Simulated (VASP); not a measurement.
# Excitations by TDDFT: assorted molecules

PBE0, TDDFT by the Casida equation, VASP 6.6.1. Kernel: hybrid exchange, triplet; k mesh: 1 × 1 × 1.

| System | SMILES | First excitation (eV) | Binding of the first excitation (eV) |
|---|---|---|---|
| GeH₄ | [GeH4] | 7.90 | 1.227 |
| H₂O | O | 6.96 | 1.571 |
| P₂ | P#P | 3.23 | 2.216 |
| CS₂ | S=C=S | 3.74 | 2.062 |
| C₂H₂S | C#CS | 4.69 | 1.746 |
| SiS | [Si-]#[S+] | 3.68 | 2.024 |
| SiCl₄ | Cl[Si](Cl)(Cl)Cl | 7.10 | 1.540 |
| KLi | [Li][K] | 1.13 | 1.116 |
| GeSe | [Ge-]#[Se+] | 3.23 | 1.892 |
| BBrCl₂ | ClB(Cl)Br | 5.13 | 1.647 |
| SiH₃I | [SiH3]I | 5.25 | 1.584 |

Limits: The strengths that the program prints for triplets aren't physical; they are zero without spin-orbit coupling.

## Input for KLi

INCAR.step1:
```
SYSTEM = KLi
EDIFF = 1E-5
ENCUT = 500
ISMEAR = 0
LASPH = .True.
LCHARG = .False.
LWAVE = .True.
NBANDS = 46
PREC = Accurate
SIGMA = 0.02
```

INCAR.step2:
```
SYSTEM = KLi
AEXX = 0.25
ALGO = Normal
CSHIFT = 0.1
EDIFF = 1E-7
ENCUT = 500
GGA = PE
HFRCUT = -1
ISMEAR = 0
ISTART = 1
LASPH = .True.
LCHARG = .False.
LHFCALC = .True.
LOPTICS = .True.
LWAVE = .True.
NBANDS = 46
NEDOS = 2000
PREC = Accurate
PRECFOCK = Fast
SIGMA = 0.02
```

INCAR.step3:
```
SYSTEM = KLi
AEXX = 0.25
ALGO = TDHF
ANTIRES = 0
CSHIFT = 0.15
EDIFF = 1E-7
ENCUT = 500
ENCUTGW = 150
GGA = PE
HFRCUT = -1
IBSE = 2
ISMEAR = 0
ISTART = 1
LADDER = .True.
LASPH = .True.
LCHARG = .False.
LFXC = .True.
LHARTREE = .True.
LHFCALC = .True.
LTRIPLET = .True.
LWAVE = .False.
NBANDS = 48
NBANDSO = 6
NBANDSV = 36
NBSEEIG = 6
NOMEGA = 1000
OMEGAMAX = 25
PREC = Accurate
PRECFOCK = Fast
SIGMA = 0.02
```

KPOINTS:
```
k-points
0
Gamma
  1 1 1
```

POSCAR:
```
KLi
1.0
   12.3000000000      0.0000000000      0.0000000000
    0.0000000000     12.3000000000      0.0000000000
    0.0000000000      0.0000000000     12.3000000000
Li K
1 1
Direct
    0.5000000000      0.5000000000      0.3670731663
    0.5000000000      0.5000000000      0.6329268337
```

Commands (each step's output is kept before the next begins):
```
cat potpaw_PBE.64/Li_sv/POTCAR potpaw_PBE.64/K_sv/POTCAR > POTCAR
cp INCAR.step1 INCAR
mpirun -np 4 vasp_gam > vasp.out
cp INCAR.step2 INCAR
mpirun -np 4 vasp_gam > vasp.out
cp INCAR.step3 INCAR
mpirun -np 4 vasp_gam > vasp.out
```

Cost: 11 timed runs behind this (inputs of 2 to 5 atoms) needed 34 s to 4.7 min of wall time each (median 72 s), on 4 MPI ranks of various AMD EPYC and Intel Xeon processors. The hosts were shared, so the times are rough.
